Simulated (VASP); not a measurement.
# NaCrF3 (Pm-3m) in VASP: notebook

NaCrF3 is run at these levels: PBE; tasks: single point, relaxation of cell and atoms.

All numbers are computed with VASP 6.6.1; they aren't measurements. Logs are shortened: lines on timing, memory, paths and dates and some standing lists are left out, and cuts for length are marked.

### 1 The cell of the first run

It takes space group Pm-3m (No. 221, cubic). The conventional cell has a = 3.985 Å, b = 3.985 Å, c = 3.985 Å, α = 90.00°, β = 90.00°, γ = 90.00°. Na (site symmetry m-3m) has 12 F at 2.82 Å and 8 Cr at 3.45 Å within 3.7 Å. Within 2.6 Å of Cr (site symmetry m-3m) lie 6 F at 1.99 Å. Within 2.6 Å of F (site symmetry 4/mmm) lie 2 Cr at 1.99 Å.

### 2 Single point, PBE

File INCAR:

```
ALGO     = Normal         # electronic algorithm
EDIFF    = 1E-6           # SCF threshold, eV
ENCUT    = 520            # plane-wave cutoff, eV
GGA      = PE             # functional
ISIF     = 2              # what is computed and relaxed
ISMEAR   = -1             # smearing method
LASPH    = True           # aspherical terms in the spheres
LCHARG   = True           # write CHGCAR
LELF     = True           # ELF
LREAL    = False          # projectors in reciprocal space
LVHAR    = True         
LWAVE    = False          # write WAVECAR
NBANDS   = 28             # bands
NELM     = 100            # most SCF steps
PREC     = Accurate       # precision mode
SIGMA    = 0.02           # smearing width, eV
```

File KPOINTS:

```
k-points
0
Gamma
  6 6 6
```

File POSCAR:

```
NaCrF3
1.0
    3.9849158200      0.0000000000      0.0000000000
    0.0000000000      3.9849158200      0.0000000000
    0.0000000000      0.0000000000      3.9849158200
Na Cr F
1 1 3
Direct
    0.0000000000      0.0000000000      0.0000000000
    0.5000000000      0.5000000000      0.5000000000
    0.5000000000      0.5000000000      0.0000000000
    0.5000000000      0.0000000000      0.5000000000
    0.0000000000      0.5000000000      0.5000000000
```

Potentials or basis: VASP PAW PBE potentials, release 64 (Na_pv, Cr_pv, F).

Launch:

```
> cat potpaw_PBE.64/Na_pv/POTCAR potpaw_PBE.64/Cr_pv/POTCAR potpaw_PBE.64/F/POTCAR > POTCAR
> mpirun -np 1 vasp_std > vasp.out
```

OUTCAR:

```text
EDIFF = 1E-6
   ENCUT = 520
   GGA = PE
   ISIF = 2
   ISMEAR = -1
   LASPH = True
   LREAL = False
   NELM = 100
   PREC = Accurate

 ion  position               nearest neighbor table
   1  0.000  0.000  0.000-
   2  0.500  0.500  0.500-   3 1.99   4 1.99   5 1.99   3 1.99   4 1.99   5 1.99
   3  0.500  0.500  0.000-   2 1.99   2 1.99
   4  0.500  0.000  0.500-   2 1.99   2 1.99
   5  0.000  0.500  0.500-   2 1.99   2 1.99

  LATTYP: Found a simple cubic cell.
 ALAT       =     3.9849158200

  Lattice vectors:

 A1 = (   3.9849158200,   0.0000000000,   0.0000000000)
 A2 = (   0.0000000000,   3.9849158200,   0.0000000000)
 A3 = (   0.0000000000,   0.0000000000,   3.9849158200)

Analysis of symmetry for initial positions (statically):
=====================================================================
 Subroutine PRICEL returns:
 Original cell was already a primitive cell.

 Routine SETGRP: Setting up the symmetry group for a
 simple cubic supercell.

 Subroutine GETGRP returns: Found 48 space group operations
 (whereof 48 operations were pure point group operations)
 out of a pool of 48 trial point group operations.

The static configuration has the point symmetry O_h .

Analysis of symmetry for dynamics (positions and initial velocities):
=====================================================================
 Subroutine PRICEL returns:
 Original cell was already a primitive cell.

 Routine SETGRP: Setting up the symmetry group for a
 simple cubic supercell.

 Subroutine GETGRP returns: Found 48 space group operations
 (whereof 48 operations were pure point group operations)
 out of a pool of 48 trial point group operations.

The dynamic configuration has the point symmetry O_h .

 Subroutine INISYM returns: Found 48 space group operations
 (whereof 48 operations are pure point group operations),
 and found     1 'primitive' translations

----------------------------------------------------------------------------------------

                                     Primitive cell

  volume of cell :      63.2787

  direct lattice vectors                    reciprocal lattice vectors
     3.984915820  0.000000000  0.000000000     0.250946330  0.000000000  0.000000000
     0.000000000  3.984915820  0.000000000     0.000000000  0.250946330  0.000000000
     0.000000000  0.000000000  3.984915820     0.000000000  0.000000000  0.250946330

  length of vectors
     3.984915820  3.984915820  3.984915820     0.250946330  0.250946330  0.250946330

  position of ions in fractional coordinates (direct lattice)
     0.000000000  0.000000000  0.000000000
     0.500000000  0.500000000  0.500000000
     0.500000000  0.500000000  0.000000000
     0.500000000  0.000000000  0.500000000
     0.000000000  0.500000000  0.500000000

  ion indices of the primitive-cell ions
   primitive index   ion index
                 1           1
                 2           2
                 3           3
                 4           4
                 5           5

----------------------------------------------------------------------------------------

 KPOINTS: k-points

Automatic generation of k-mesh.
 Grid dimensions read from file:
 generate k-points for:    6    6    6

 Generating k-lattice:

  Cartesian coordinates                     Fractional coordinates (reciprocal lattice)
     0.041824388  0.000000000  0.000000000     0.166666667  0.000000000  0.000000000
     0.000000000  0.041824388  0.000000000     0.000000000  0.166666667  0.000000000
     0.000000000  0.000000000  0.041824388     0.000000000  0.000000000  0.166666667

  Length of vectors
     0.041824388  0.041824388  0.041824388

  Shift w.r.t. Gamma in fractional coordinates (k-lattice)
     0.000000000  0.000000000  0.000000000

 Subroutine IBZKPT returns following result:
 ===========================================

 Found     20 irreducible k-points:

 Following reciprocal coordinates:
            Coordinates               Weight
  0.000000  0.000000  0.000000      1.000000
  0.166667  0.000000  0.000000      6.000000
  0.333333  0.000000  0.000000      6.000000
  0.500000  0.000000  0.000000      3.000000
  0.166667  0.166667  0.000000     12.000000
  0.333333  0.166667  0.000000     24.000000
[... 12 lines left out ...]
  0.500000  0.500000  0.333333      6.000000
  0.500000  0.500000  0.500000      1.000000
   k-points           NKPTS =     20   k-points in BZ     NKDIM =     20   number of bands    NBANDS=     28
   number of dos      NEDOS =    301   number of ions     NIONS =      5
   total plane-waves  NPLWV =  27000
   dimension x,y,z NGX =    30 NGY =   30 NGZ =   30
   dimension x,y,z NGXF=    60 NGYF=   60 NGZF=   60
   ions per type =               1   1   3
   NGX,Y,Z   is equivalent  to a cutoff of  12.52, 12.52, 12.52 a.u.
   NGXF,Y,Z  is equivalent  to a cutoff of  25.03, 25.03, 25.03 a.u.
 SYSTEM =  unknown system
   PREC   = accura    normal or accurate (medium, high low for compatibility)
   ISTART =      0    job   : 0-new  1-cont  2-samecut
   ICHARG =      2    charge: 1-file 2-atom 10-const
   ISPIN  =      1    spin polarized calculation?
   LNONCOLLINEAR =      F non collinear calculations
   LSORBIT =      F    spin-orbit coupling
   LASPH  =      T    aspherical Exc in radial PAW
   ENCUT  =  520.0 eV  38.22 Ry    6.18 a.u.   7.41  7.41  7.41*2*pi/ulx,y,z
   NELM   =    100;   NELMIN=  2; NELMDL= -5     # of ELM steps
   EDIFF  = 0.1E-05   stopping-criterion for ELM
   LREAL  =      F    real-space projection
   EDIFFG = 0.1E-04   stopping-criterion for IOM
   NSW    =      0    number of steps for IOM
   IBRION =     -1    ionic relax: 0-MD 1-quasi-New 2-CG
   NFREE  =      0    steps in history (QN), initial steepest desc. (CG)
   ISIF   =      2    stress and relaxation
   ISYM   =      2    0-nonsym 1-usesym 2-fastsym
   POTIM  = 0.5000    time-step for ionic-motion
   TEBEG  =    0.0;   TEEND  =   0.0 temperature during run
   PSTRESS=    0.0 pullay stress
   NELECT =      40.0000    total number of electrons
   NUPDOWN=      -1.0000    fix difference up-down
   EMIN   =  10.00;   EMAX   =-10.00  energy-range for DOS
   EFERMI =   0.00;   METHOD = LEGACY
   ISMEAR =    -1;   SIGMA  =   0.02  broadening in eV -4-tet -1-fermi 0-gaus
   EFERMI_NEDOS =   21; number of points for ismear=-14 and -15
   IALGO  =     38    algorithm
   IMIX   =      4    mixing-type and parameters
     AMIX     =   0.40;   BMIX     =  1.00
     AMIX_MAG =   1.60;   BMIX_MAG =  1.00
  volume/ion in A,a.u.               =      12.66        85.41
  Fermi-wavevector in a.u.,A,eV,Ry     =   1.404998  2.655061 26.858161  1.974019
  Thomas-Fermi vector in A             =   2.527503
   LORBIT       =      0    0 simple, 1 ext, 2 COOP (PROOUT), +10 PAW based schemes
   GGA     = PE    functional components
   LHFCALC =     F    Hartree Fock is set to
   AEXX    =    0.0000 exact exchange contribution
   IVDW    =     0    specifies the selected vdW correction
   LEPSILON=     F    determine dielectric tensor
   LRPA    =     F    only Hartree local field effects (RPA)
 non-spin polarized calculation
  energy-cutoff  :      520.00
  volume of cell :       63.28
 maximum number of plane-waves:      1743
 NGX is ok and might be reduce to    30
   NGX = 15   NGY = 15   NGZ = 15

 number of electron      39.9999958 magnetization

 Free energy of the ion-electron system (eV)
  ---------------------------------------------------
  ext. energy  EPLUGINS =         0.00000000
  ---------------------------------------------------
  free energy    TOTEN  =       -26.21787729 eV

  energy without entropy =      -26.20988173  energy(sigma->0) =      -26.21387951

 E-fermi :   5.1797     XC(G=0):  -9.6216

 val. band max:        5.1030683507   @ k =   0.5000   0.5000   0.0000
 cond. band min:       5.1872002946   @ k =   0.5000   0.1667   0.1667
 fundamental gap:      0.0841319440
 Fermi energy:         5.1796539446

 k-point     1 :       0.0000    0.0000    0.0000
  band No.  band energies     occupation
      1     -38.2837      2.00000
      2     -38.2837      2.00000
      3     -38.2837      2.00000
      4     -21.4049      2.00000
      5     -21.2163      2.00000
      6     -21.2163      2.00000
[... 20 lines left out ...]
     27      12.6248      0.00000
     28      13.8383      0.00000

 k-point     2 :       0.1667    0.0000    0.0000
  band No.  band energies     occupation
      1     -38.2892      2.00000
      2     -38.2836      2.00000
      3     -38.2836      2.00000
      4     -21.4036      2.00000
      5     -21.2160      2.00000
      6     -21.2160      2.00000
[... 20 lines left out ...]
     27      12.9159      0.00000
     28      13.8224      0.00000

 k-point     3 :       0.3333    0.0000    0.0000
  band No.  band energies     occupation
      1     -38.3001      2.00000
      2     -38.2833      2.00000
      3     -38.2833      2.00000
      4     -21.4195      2.00000
      5     -21.2154      2.00000
      6     -21.2154      2.00000
[... 20 lines left out ...]
     27      13.5716      0.00000
     28      14.4172      0.00000

 k-point     4 :       0.5000    0.0000    0.0000
  band No.  band energies     occupation
      1     -38.3055      2.00000
      2     -38.2832      2.00000
      3     -38.2831      2.00000
      4     -21.4309      2.00000
      5     -21.2151      2.00000
      6     -21.2151      2.00000
[... 20 lines left out ...]
     27      13.9528      0.00000
     28      14.5766      0.00000

 k-point     5 :       0.1667    0.1667    0.0000
  band No.  band energies     occupation
      1     -38.2891      2.00000
      2     -38.2890      2.00000
      3     -38.2834      2.00000
      4     -21.3894      2.00000
      5     -21.2325      2.00000
      6     -21.2157      2.00000
[... 20 lines left out ...]
     27      12.5273      0.00000
     28      13.7135      0.00000

 k-point     6 :       0.3333    0.1667    0.0000
  band No.  band energies     occupation
      1     -38.2999      2.00000
      2     -38.2888      2.00000
      3     -38.2831      2.00000
      4     -21.3872      2.00000
      5     -21.2348      2.00000
      6     -21.2151      2.00000
[... 339 lines left out ...]
      5     -21.2320      2.00000
      6     -21.2320      2.00000
[... 20 lines left out ...]
     27      11.4884      0.00000
     28      12.5272      0.00000

 k-point    18 :       0.5000    0.3333    0.3333
  band No.  band energies     occupation
      1     -38.3047      2.00000
      2     -38.2991      2.00000
      3     -38.2990      2.00000
      4     -21.2568      2.00000
      5     -21.2410      2.00000
      6     -21.2218      2.00000
[... 20 lines left out ...]
     27      12.3868      0.00000
     28      12.9436      0.00000

 k-point    19 :       0.5000    0.5000    0.3333
  band No.  band energies     occupation
      1     -38.3045      2.00000
      2     -38.3045      2.00000
      3     -38.2989      2.00000
      4     -21.2371      2.00000
      5     -21.2371      2.00000
      6     -21.2215      2.00000
[... 20 lines left out ...]
     27      12.2775      0.00000
     28      12.4879      0.00000

 k-point    20 :       0.5000    0.5000    0.5000
  band No.  band energies     occupation
      1     -38.3044      2.00000
      2     -38.3044      2.00000
      3     -38.3043      2.00000
      4     -21.2240      2.00000
      5     -21.2240      2.00000
      6     -21.2240      2.00000
[... 20 lines left out ...]
     27      12.2058      0.00000
     28      12.2234      0.00000

------------------------ aborting loop because EDIFF is reached ----------------------------------------

  FORCE on cell =-STRESS in cart. coord.  units (eV):
  Direction    XX          YY          ZZ          XY          YZ          ZX
  --------------------------------------------------------------------------------------
  -------------------------------------------------------------------------------------
  Total        0.0499430      0.0499430      0.0499430      0.0000000      0.0000000     -0.0000000
  in kB        1.2645253      1.2645253      1.2645253      0.0000000      0.0000000     -0.0000000
  external PRESSURE =       1.2645253 kB  Pullay stress =       0.0000000 kB

 VOLUME and BASIS-vectors are now :
 -----------------------------------------------------------------------------
  energy-cutoff  :      520.00
  volume of cell :       63.28
      direct lattice vectors                 reciprocal lattice vectors
     3.984915820  0.000000000  0.000000000     0.250946330  0.000000000  0.000000000
     0.000000000  3.984915820  0.000000000     0.000000000  0.250946330  0.000000000
     0.000000000  0.000000000  3.984915820     0.000000000  0.000000000  0.250946330

 POSITION                                       TOTAL-FORCE (eV/Angst)
 -----------------------------------------------------------------------------------
      0.00000      0.00000      0.00000         0.000000      0.000000      0.000000
      1.99246      1.99246      1.99246         0.000000      0.000000      0.000000
      1.99246      1.99246      0.00000         0.000000      0.000000      0.000000
      1.99246      0.00000      1.99246         0.000000      0.000000      0.000000
      0.00000      1.99246      1.99246         0.000000      0.000000      0.000000
 -----------------------------------------------------------------------------------
    total drift:                                0.000000      0.000000     -0.000000

  FREE ENERGIE OF THE ION-ELECTRON SYSTEM (eV)
  ---------------------------------------------------
  free  energy   TOTEN  =       -26.2178772857 eV

  energy  without entropy=      -26.2098817309  energy(sigma->0) =      -26.21387951
```

It took 49 s on 1 thread of Intel Xeon 8259CL, shared host; peak memory 0.18 GiB.

What came out:

```yaml
Free_energy: -26.2179 eV
Pressure: 0.1 GPa
Band_gap_on_the_k_mesh: zero (bands 20 and 21 overlap by 1.20 eV)
```

Levels at points of the mesh, in eV from the Fermi level:
```tsv
k point	band 17	band 18	band 19	band 20	band 21	band 22	band 23	band 24
(0.00, 0.00, 0.00)	-6.87	-6.87	-0.79	-0.79	-0.79	-0.22	0.47	0.47
(0.50, 0.00, 0.00)	-6.92	-6.92	-0.76	-0.10	-0.10	0.49	1.32	2.57
(0.50, 0.50, 0.00)	-7.50	-6.41	-0.08	-0.08	0.39	0.92	2.69	4.32
(0.50, 0.50, 0.50)	-6.40	-6.40	0.41	0.41	0.41	2.69	2.69	4.01
```

Caveat: the run has no spin polarisation; semilocal functionals often make such compounds metallic where correlation or magnetic order opens a gap, which also shifts bond lengths.

(Continued in part 2 of 2.)

The gap in the log of VASP goes by the Fermi energy; the results here count the filled bands.